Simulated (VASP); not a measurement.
Computed with PBE GGA, VASP's PBE PAW potentials (set 64) (plane waves; VASP).

A VASP calculation is set up with these files.

**KPOINTS**
```
Automatic mesh
0
Gamma
10 10 10
0 0 0
```

**INCAR**
```
! general
SYSTEM  = GaSb
PREC    = Accurate
ENCUT   = 480
LREAL   = .False.
LASPH   = .True.

! electronic loop
EDIFF   = 1E-7
NELM    = 100
ALGO    = Normal
LMAXMIX = 4

! smearing
ISMEAR  = 1
SIGMA   = 0.1

! functional
GGA     = PE

! ions
ISIF    = 2

! output
LWAVE   = .False.
LCHARG  = .False.
```

POSCAR:
```
GaSb
4.3927170
  0.0000000000   0.7071068422   0.7071068422
  0.7071068422   0.0000000000   0.7071068422
  0.7071068422   0.7071068422   0.0000000000
Ga Sb
1 1
Cartesian
  0.0000000000   0.0000000000   0.0000000000
  0.3535534211   0.3535534211   0.3535534211
```

POTCAR, in this order: Ga_d Sb (PBE.64 set). Program: vasp_std.

The resulting files:

### OSZICAR
```
       N       E                     dE             d eps       ncg     rms          rms(c)
DAV:   1     0.762119622460E+02    0.76212E+02   -0.84593E+03  1238   0.158E+03
DAV:   2    -0.199805528817E+01   -0.78210E+02   -0.76150E+02  1365   0.298E+02
DAV:   3    -0.732279945636E+01   -0.53247E+01   -0.52923E+01  1507   0.704E+01
DAV:   4    -0.741671524943E+01   -0.93916E-01   -0.93868E-01  1439   0.103E+01
DAV:   5    -0.741930286109E+01   -0.25876E-02   -0.25876E-02  1607   0.147E+00    0.300E+00
DAV:   6    -0.738047407037E+01    0.38829E-01   -0.71474E-02  1718   0.463E+00    0.180E+00
DAV:   7    -0.736993611253E+01    0.10538E-01   -0.38768E-02  1407   0.184E+00    0.338E-01
DAV:   8    -0.737086488495E+01   -0.92877E-03   -0.46630E-03  1541   0.933E-01    0.682E-02
DAV:   9    -0.737134289880E+01   -0.47801E-03   -0.69711E-04  1368   0.235E-01    0.326E-02
DAV:  10    -0.737139596528E+01   -0.53066E-04   -0.63430E-05  1487   0.543E-02    0.991E-03
DAV:  11    -0.737141269044E+01   -0.16725E-04   -0.28575E-05  1307   0.472E-02    0.363E-03
DAV:  12    -0.737141381509E+01   -0.11246E-05   -0.16962E-06  1452   0.102E-02    0.874E-04
DAV:  13    -0.737141364586E+01    0.16923E-06   -0.65356E-08   964   0.213E-03    0.149E-04
DAV:  14    -0.737141369868E+01   -0.52819E-07   -0.24196E-08   861   0.123E-03
   1 F= -.73714137E+01 E0= -.73714712E+01  d E =0.172391E-03
```

File OUTCAR:
```
------------------------ aborting loop because EDIFF is reached ----------------------------------------
  FORCE on cell =-STRESS in cart. coord.  units (eV):
  Direction    XX          YY          ZZ          XY          YZ          ZX
  --------------------------------------------------------------------------------------
  Total        0.0324834      0.0324834      0.0324834      0.0000000      0.0000000      0.0000000
  in kB        0.8683344      0.8683344      0.8683344      0.0000000      0.0000000      0.0000000
  external PRESSURE =       0.8683344 kB  Pullay stress =       0.0000000 kB
  volume of cell :       59.94
      direct lattice vectors                 reciprocal lattice vectors
     0.000000000  3.106120246  3.106120246    -0.160972519  0.160972519  0.160972519
     3.106120246  0.000000000  3.106120246     0.160972519 -0.160972519  0.160972519
     3.106120246  3.106120246  0.000000000     0.160972519  0.160972519 -0.160972519
  FREE ENERGIE OF THE ION-ELECTRON SYSTEM (eV)
  ---------------------------------------------------
  free  energy   TOTEN  =        -7.3714136987 eV

  energy  without entropy=       -7.3715860893  energy(sigma->0) =       -7.37147116
```
(Selected blocks of OUTCAR.)

OUTCAR:
```
 val. band max:        4.2539730430   @ k =   0.1000   0.0000   0.0000

 cond. band min:       4.4122457240   @ k =   0.0000   0.0000   0.0000


 Fermi energy:         4.4058667751

 k-point     1 :       0.0000    0.0000    0.0000
  band No.  band energies     occupation
      1     -10.5375      2.00000
      2     -10.5375      2.00000
      3     -10.5375      2.00000
      4     -10.4945      2.00000
      5     -10.4945      2.00000
      6      -6.7546      2.00000
      7       4.1284      2.00062
      8       4.4122      0.89228
      9       4.4122      0.89226
     10       4.4122      0.89226
     11       7.2000      0.00000
     12       7.2000      0.00000
     13       7.2000      0.00000

 k-point     2 :       0.1000    0.0000    0.0000
  band No.  band energies     occupation
      1     -10.5397      2.00000
      2     -10.5365      2.00000
      3     -10.5365      2.00000
      4     -10.4946      2.00000
      5     -10.4946      2.00000
      6      -6.6576      2.00000
      7       2.7558      2.00000
      8       4.2540      2.05360
      9       4.2540      2.05360
     10       5.2119     -0.00000
     11       7.4204      0.00000
     12       7.4204      0.00000
     13       7.5363      0.00000

 k-point     3 :       0.2000    0.0000    0.0000
  band No.  band energies     occupation
      1     -10.5454      2.00000
      2     -10.5340      2.00000
      3     -10.5340      2.00000
      4     -10.4947      2.00000
      5     -10.4947      2.00000
      6      -6.3759      2.00000
      7       1.1927      2.00000
      8       3.9241      2.00000
      9       3.9241      2.00000
     10       5.2307     -0.00000
     11       7.8525      0.00000
     12       7.8525      0.00000
     13       8.6843      0.00000

 k-point     4 :       0.3000    0.0000    0.0000
  band No.  band energies     occupation
      1     -10.5525      2.00000
      2     -10.5312      2.00000
      3     -10.5312      2.00000
...
```

Unless said otherwise, spin-orbit coupling is left out, though it shifts the bands of the heavy elements here.

The band edges printed above don't bound a gap: the threefold level at Γ (bands 8 to 10) is partly filled, and the split from the next k-point only reflects the mesh. PBE closes the gap here, while real GaSb is a semiconductor.

The compound is GaSb in the zinc blende structure. It was relaxed first, which changed the volume by +6 %.
